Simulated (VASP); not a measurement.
# NbB2 (P-3m1) in VASP: relaxation of cell and atoms with PBE

Aim: the relaxation of cell and atoms of NbB2 with PBE.

All numbers are computed with VASP 6.6.1; they aren't measurements. Logs are shortened: lines on timing, memory, paths and dates and some standing lists are left out, and cuts for length are marked.

### 1 The cell of the first run

It takes space group P-3m1 (No. 164, trigonal). The conventional cell has a = 2.880 Å, b = 2.880 Å, c = 4.608 Å, α = 90.00°, β = 90.00°, γ = 120.00°. Within 2.7 Å of Nb (site symmetry -3m) lie 6 B at 2.02 Å. B (site symmetry 3m) has 3 Nb at 2.02 Å within 2.7 Å.

### 2 Relaxation of cell and atoms, PBE, target pressure 30 GPa, at which the enthalpy is minimised

File INCAR:

```
SYSTEM = NbB2
PREC = Accurate ; ENCUT = 500
EDIFF = 1E-7 ; ISMEAR = -1
SIGMA = 0.1 ; LREAL = .False.
LASPH = .True. ; NELM = 120
ALGO = Normal ; ISIF = 3
LWAVE = .False. ; LCHARG = .False.
GGA = PE ; IBRION = 2
NSW = 60 ; EDIFFG = -0.01
PSTRESS = 300.0 ; GGA_COMPAT = .False.
NELMIN = 4
```

File KPOINTS:

```
Automatic mesh
0
Gamma
  9 9 5
  0 0 0
```

File POSCAR:

```
NbB2
1.0
    2.8800000000      0.0000000000      0.0000000000
   -1.4400000000      2.4941531629      0.0000000000
    0.0000000000      0.0000000000      4.6080000000
Nb B
1 2
Direct
    0.0000000000      0.0000000000      0.0000000000
    0.3333333333      0.6666666667      0.2500000000
    0.6666666667      0.3333333333      0.7500000000
```

Potentials or basis: VASP PAW PBE potentials, release 64 (Nb_sv, B).

Command:

```console
$ cat potpaw_PBE.64/Nb_sv/POTCAR potpaw_PBE.64/B/POTCAR > POTCAR
$ mpirun -np 1 vasp_std > vasp.out
```

OUTCAR:

```text
SYSTEM = NbB2
   PREC = Accurate
   ENCUT = 500
   EDIFF = 1E-7
   ISMEAR = -1
   LREAL = .False.
   LASPH = .True.
   NELM = 120
   ISIF = 3
   GGA = PE
   IBRION = 2
   NSW = 60
   EDIFFG = -0.01
   PSTRESS = 300.0
   NELMIN = 4

 ion  position               nearest neighbor table
   1  0.000  0.000  0.000-   2 2.02   3 2.02   3 2.02   2 2.02   3 2.02   2 2.02
   2  0.333  0.667  0.250-   1 2.02   1 2.02   1 2.02
   3  0.667  0.333  0.750-   1 2.02   1 2.02   1 2.02

  LATTYP: Found a hexagonal cell.
 ALAT       =     2.8800000000
 C/A-ratio  =     1.6000000000

  Lattice vectors:

 A1 = (   2.8800000000,   0.0000000000,   0.0000000000)
 A2 = (  -1.4400000000,   2.4941531629,   0.0000000000)
 A3 = (   0.0000000000,   0.0000000000,   4.6080000000)

Analysis of symmetry for initial positions (statically):
=====================================================================
 Subroutine PRICEL returns:
 Original cell was already a primitive cell.

 Routine SETGRP: Setting up the symmetry group for a
 hexagonal supercell.

 Subroutine GETGRP returns: Found 12 space group operations
 (whereof 12 operations were pure point group operations)
 out of a pool of 24 trial point group operations.

The static configuration has the point symmetry D_3d.

Analysis of symmetry for dynamics (positions and initial velocities):
=====================================================================
 Subroutine PRICEL returns:
 Original cell was already a primitive cell.

 Routine SETGRP: Setting up the symmetry group for a
 hexagonal supercell.

 Subroutine GETGRP returns: Found 12 space group operations
 (whereof 12 operations were pure point group operations)
 out of a pool of 24 trial point group operations.

The dynamic configuration has the point symmetry D_3d.

 Subroutine INISYM returns: Found 12 space group operations
 (whereof 12 operations are pure point group operations),
 and found     1 'primitive' translations

----------------------------------------------------------------------------------------

                                     Primitive cell

  volume of cell :      33.1000

  direct lattice vectors                    reciprocal lattice vectors
     2.880000000  0.000000000  0.000000000     0.347222222  0.200468843  0.000000000
    -1.440000000  2.494153163  0.000000000     0.000000000  0.400937687  0.000000000
     0.000000000  0.000000000  4.608000000     0.000000000  0.000000000  0.217013889

  length of vectors
     2.880000000  2.880000000  4.608000000     0.400937687  0.400937687  0.217013889

  position of ions in fractional coordinates (direct lattice)
     0.000000000  0.000000000  0.000000000
     0.333333333  0.666666667  0.250000000
     0.666666667  0.333333333  0.750000000

  ion indices of the primitive-cell ions
   primitive index   ion index
                 1           1
                 2           2
                 3           3

----------------------------------------------------------------------------------------

 KPOINTS: Automatic mesh

Automatic generation of k-mesh.
 Grid dimensions read from file:
 generate k-points for:    9    9    5

 Generating k-lattice:

  Cartesian coordinates                     Fractional coordinates (reciprocal lattice)
     0.038580247  0.022274316  0.000000000     0.111111111  0.000000000  0.000000000
     0.000000000  0.044548632  0.000000000     0.000000000  0.111111111  0.000000000
     0.000000000  0.000000000  0.043402778     0.000000000  0.000000000  0.200000000

  Length of vectors
     0.044548632  0.044548632  0.043402778

  Shift w.r.t. Gamma in fractional coordinates (k-lattice)
     0.000000000  0.000000000  0.000000000

 Subroutine IBZKPT returns following result:
 ===========================================

 Found     50 irreducible k-points:

 Following reciprocal coordinates:
            Coordinates               Weight
  0.000000  0.000000  0.000000      1.000000
  0.111111  0.000000  0.000000      6.000000
  0.222222  0.000000  0.000000      6.000000
  0.333333  0.000000  0.000000      6.000000
  0.444444  0.000000  0.000000      6.000000
  0.111111  0.111111  0.000000      6.000000
[... 16 lines left out ...]
  0.222222  0.111111  0.200000     12.000000
 -0.111111  0.333333  0.200000     12.000000
 [... further k-points ...]
   k-points           NKPTS =     50   k-points in BZ     NKDIM =     50   number of bands    NBANDS=     13
   number of dos      NEDOS =    301   number of ions     NIONS =      3
   total plane-waves  NPLWV =  20736
   dimension x,y,z NGX =    24 NGY =   24 NGZ =   36
   dimension x,y,z NGXF=    48 NGYF=   48 NGZF=   72
   ions per type =               1   2
   NGX,Y,Z   is equivalent  to a cutoff of  13.85, 13.85, 12.99 a.u.
   NGXF,Y,Z  is equivalent  to a cutoff of  27.71, 27.71, 25.98 a.u.
 SYSTEM =  NbB2
   PREC   = accura    normal or accurate (medium, high low for compatibility)
   ISTART =      0    job   : 0-new  1-cont  2-samecut
   ICHARG =      2    charge: 1-file 2-atom 10-const
   ISPIN  =      1    spin polarized calculation?
   LNONCOLLINEAR =      F non collinear calculations
   LSORBIT =      F    spin-orbit coupling
   LASPH  =      T    aspherical Exc in radial PAW
   ENCUT  =  500.0 eV  36.75 Ry    6.06 a.u.   5.25  5.25  8.40*2*pi/ulx,y,z
   NELM   =    120;   NELMIN=  4; NELMDL= -5     # of ELM steps
   EDIFF  = 0.1E-06   stopping-criterion for ELM
   LREAL  =      F    real-space projection
   EDIFFG = -.1E-01   stopping-criterion for IOM
   NSW    =     60    number of steps for IOM
   IBRION =      2    ionic relax: 0-MD 1-quasi-New 2-CG
   NFREE  =      1    steps in history (QN), initial steepest desc. (CG)
   ISIF   =      3    stress and relaxation
   ISYM   =      2    0-nonsym 1-usesym 2-fastsym
   POTIM  = 0.5000    time-step for ionic-motion
   TEBEG  =    0.0;   TEEND  =   0.0 temperature during run
   PSTRESS=  300.0 pullay stress
   NELECT =      19.0000    total number of electrons
   NUPDOWN=      -1.0000    fix difference up-down
   EMIN   =  10.00;   EMAX   =-10.00  energy-range for DOS
   EFERMI =   0.00;   METHOD = LEGACY
   ISMEAR =    -1;   SIGMA  =   0.10  broadening in eV -4-tet -1-fermi 0-gaus
   EFERMI_NEDOS =   21; number of points for ismear=-14 and -15
   IALGO  =     38    algorithm
   IMIX   =      4    mixing-type and parameters
     AMIX     =   0.40;   BMIX     =  1.00
     AMIX_MAG =   1.60;   BMIX_MAG =  1.00
  volume/ion in A,a.u.               =      11.03        74.46
  Fermi-wavevector in a.u.,A,eV,Ry     =   1.360557  2.571080 25.185945  1.851115
  Thomas-Fermi vector in A             =   2.487209
   LORBIT       =      0    0 simple, 1 ext, 2 COOP (PROOUT), +10 PAW based schemes
   GGA     = PE    functional components
   LHFCALC =     F    Hartree Fock is set to
   AEXX    =    0.0000 exact exchange contribution
   IVDW    =     0    specifies the selected vdW correction
   LEPSILON=     F    determine dielectric tensor
   LRPA    =     F    only Hartree local field effects (RPA)
 conjugate gradient relaxation of ions
 non-spin polarized calculation
  energy-cutoff  :      500.00
  volume of cell :       33.10
 maximum number of plane-waves:       854
 NGX is ok and might be reduce to    24
   NGX = 11   NGY = 11   NGZ = 17

--------------------------------------- Ionic step        1  -------------------------------------------

 number of electron      18.9999999 magnetization

 Free energy of the ion-electron system (eV)
  ---------------------------------------------------
  ext. energy  EPLUGINS =         0.00000000
  ---------------------------------------------------
  free energy    TOTEN  =       -17.16177867 eV

  energy without entropy =      -17.11142361  energy(sigma->0) =      -17.13660114

------------------------ aborting loop because EDIFF is reached ----------------------------------------

  FORCE on cell =-STRESS in cart. coord.  units (eV):
  Direction    XX          YY          ZZ          XY          YZ          ZX
  --------------------------------------------------------------------------------------
  -------------------------------------------------------------------------------------
  Total       16.1855467     16.1855467     10.7042005      0.0000000     -0.0000000      0.0000000
  in kB      783.4474614    783.4474614    518.1276177      0.0000000     -0.0000000      0.0000000
  external PRESSURE =     395.0075135 kB  Pullay stress =     300.0000000 kB
[... 96 lines left out ...]
  FREE ENERGIE OF THE ION-ELECTRON SYSTEM (eV)
  ---------------------------------------------------
  free  energy   TOTEN  =       -19.3170429591 eV

  energy  without entropy=      -19.2561230871  energy(sigma->0) =      -19.28658302

  enthalpy is  TOTEN    =       -12.1039682240 eV   P V=        7.2130747351

 E-fermi :   8.3243     XC(G=0): -11.8468

 val. band max:        8.3034939735   @ k =   0.3333   0.3333   0.4000
 cond. band min:       8.3370434273   @ k =   0.2222   0.1111   0.2000
 fundamental gap:      0.0335494538
 Fermi energy:         8.3243206857

 k-point     1 :       0.0000    0.0000    0.0000
  band No.  band energies     occupation
      1     -46.0535      2.00000
      2     -22.3003      2.00000
      3     -21.8107      2.00000
      4     -21.8107      2.00000
      5      -2.4147      2.00000
      6       2.9538      2.00000
      7       4.6105      2.00000
      8       6.3300      2.00000
      9       6.3300      2.00000
     10      10.1791      0.00000
     11      10.1791      0.00000
     12      11.6447      0.00000
     13      12.8503      0.00000
[... 353 lines left out ...]
 k-point    24 :      -0.1111    0.3333    0.2000
  band No.  band energies     occupation
      1     -45.9763      2.00000
      2     -22.3891      2.00000
      3     -22.1971      2.00000
      4     -21.9844      2.00000
      5      -0.4419      2.00000
      6       2.7629      2.00000
      7       4.1325      2.00000
      8       5.6390      2.00000
      9       6.9943      2.00000
     10       8.4154      0.57384
     11       9.3701      0.00006
     12      10.5752      0.00000
     13      11.3229      0.00000

 [... further k-points ...]

[... ionic steps 4 to 44 ...]

--------------------------------------- Ionic step       45  -------------------------------------------

 number of electron      19.0000000 magnetization

------------------------ aborting loop because EDIFF is reached ----------------------------------------

  FORCE on cell =-STRESS in cart. coord.  units (eV):
  Direction    XX          YY          ZZ          XY          YZ          ZX
  --------------------------------------------------------------------------------------
  -------------------------------------------------------------------------------------
  Total        4.7779295      4.7779295      4.7523715      0.0000000      0.0000000      0.0000000
  in kB      300.3316848    300.3316848    298.7251583      0.0000000      0.0000000      0.0000000
  external PRESSURE =      -0.2038240 kB  Pullay stress =     300.0000000 kB
[... 63 lines left out ...]
  enthalpy is  TOTEN    =       -20.8574311507 eV   P V=        4.7739354014

--------------------------------------- Ionic step       47  -------------------------------------------

 number of electron      19.0000000 magnetization

 Free energy of the ion-electron system (eV)
  ---------------------------------------------------
  ext. energy  EPLUGINS =         0.00000000
  ---------------------------------------------------
  free energy    TOTEN  =       -25.62922412 eV

  energy without entropy =      -25.59639909  energy(sigma->0) =      -25.61281161

 E-fermi :  13.7691     XC(G=0): -13.4937

 val. band max:       13.7403859221   @ k =   0.3333   0.3333   0.0000
 cond. band min:      13.8584486568   @ k =   0.1111   0.0000   0.2000
 fundamental gap:      0.1180627347
 Fermi energy:        13.7690814924

 k-point     1 :       0.0000    0.0000    0.0000
  band No.  band energies     occupation
      1     -41.9483      2.00000
      2     -18.1545      2.00000
      3     -17.6309      2.00000
      4     -17.6309      2.00000
      5      -1.1104      2.00000
      6       8.9503      2.00000
      7       8.9503      2.00000
      8       9.0611      2.00000
      9      10.5715      2.00000
     10      15.1624      0.00000
     11      15.1624      0.00000
     12      17.2686      0.00000
     13      17.2686      0.00000
[... 353 lines left out ...]
 k-point    24 :      -0.1111    0.3333    0.2000
  band No.  band energies     occupation
      1     -41.8596      2.00000
      2     -18.2273      2.00000
      3     -18.1850      2.00000
      4     -17.7891      2.00000
      5       1.0324      2.00000
      6       6.1603      2.00000
      7       7.6415      2.00000
      8       8.7621      2.00000
      9      10.5703      2.00000
     10      12.4961      1.99999
     11      15.6085      0.00000
     12      16.8046      0.00000
     13      18.2197      0.00000

 [... further k-points ...]

------------------------ aborting loop because EDIFF is reached ----------------------------------------

  FORCE on cell =-STRESS in cart. coord.  units (eV):
  Direction    XX          YY          ZZ          XY          YZ          ZX
  --------------------------------------------------------------------------------------
  -------------------------------------------------------------------------------------
  Total        4.7825008      4.7825008      4.7700127      0.0000000     -0.0000000      0.0000000
  in kB      300.6737162    300.6737162    299.8885948      0.0000000     -0.0000000      0.0000000
  external PRESSURE =       0.4120091 kB  Pullay stress =     300.0000000 kB
[... 18 lines left out ...]
  FREE ENERGIE OF THE ION-ELECTRON SYSTEM (eV)
  ---------------------------------------------------
  free  energy   TOTEN  =       -25.6292241229 eV

  energy  without entropy=      -25.5963990877  energy(sigma->0) =      -25.61281161

  enthalpy is  TOTEN    =       -20.8574394430 eV   P V=        4.7717846799

 reached required accuracy - stopping structural energy minimisation
```

It took 9.7 min on 1 thread of Intel Xeon 8481C, shared host; peak memory 0.19 GiB.

What came out:

```
Free energy                                                : -25.6292 eV
Relaxed volume                                             : 8.49 Å³/atom
Relaxed cell                                               : a = 3.032 Å, b = 3.032 Å, c = 3.201 Å, α = 90.00°, β = 90.00°, γ = 120.00°
Space group after relaxing (to 0.1 Å)                      : P6/mmm (No. 191)
Energy change on relaxing (the run minimises the enthalpy) : -2822.5 meV/atom
Ionic steps                                                : 47
Pressure after relaxing                                    : 30.0 GPa
Band gap on the k mesh                                     : zero (an odd number of electrons rules out a gap without spin polarisation)
```

The path:
```csv
step,energy change (eV),largest force (eV/Å),pressure (GPa),volume (Å³)
1,0.0000,5.4124,69.50,33.10
3,-2.1553,1.8977,11.71,38.52
5,-2.6873,3.2605,14.72,35.01
7,67.8347,3.0512,2543.80,10.05
9,9.4028,5.6230,261.86,23.62
11,10.9252,8.2169,376.99,19.01
13,11.5175,9.3366,418.89,18.04
15,11.3334,9.8723,425.45,17.82
17,10.8294,11.1192,459.95,16.90
19,11.0461,10.9975,491.03,16.41
21,9.6911,10.5333,457.86,16.71
23,4.6252,8.2002,331.35,18.13
25,-3.6474,0.0168,75.75,24.46
27,-4.0980,0.0612,64.07,24.96
29,-6.4211,0.8370,14.71,27.19
31,-8.1898,2.5427,8.24,27.49
33,-8.1156,2.6853,16.91,26.84
35,-7.9923,0.6019,58.49,23.92
37,-8.4418,0.3966,30.24,25.46
39,-8.4689,0.0526,29.46,25.51
41,-8.4713,0.0403,29.66,25.51
43,-8.4680,0.0274,29.98,25.49
45,-8.4683,0.0125,29.98,25.49
47,-8.4674,0.0018,30.04,25.48
```

Final structure:
```yaml
crystal:
  lattice:
    - [3.03184, 0.00000, 0.00000]
    - [-1.51592, 2.62565, 0.00000]
    - [0.00000, 0.00000, 3.20130]
  atoms:
    - { symbol: Nb, position: [0.00000, 0.00000, 0.00000] }
    - { symbol: B, position: [0.33333, 0.66667, 0.49996] }
    - { symbol: B, position: [0.66667, 0.33333, 0.50004] }
```

Levels at points of the mesh, in eV from the Fermi level:
| k point | band 7 | band 8 | band 9 | band 10 | band 11 | band 12 |
| --- | --- | --- | --- | --- | --- | --- |
| (0.00, 0.00, 0.00) | -4.82 | -4.71 | -3.20 | 1.39 | 1.39 | 3.50 |

Caveat: the cell is relaxed towards a set pressure, so the run minimises the enthalpy, not the energy; the volume moved by over 15 % at a fixed basis, so the end points are rough; the highest band is partly filled, so the run has too few bands; an odd number of electrons without spin polarisation forces a metal; a magnetic or distorted state may lie lower.

The gap in the log of VASP goes by the Fermi energy; the results here count the filled bands.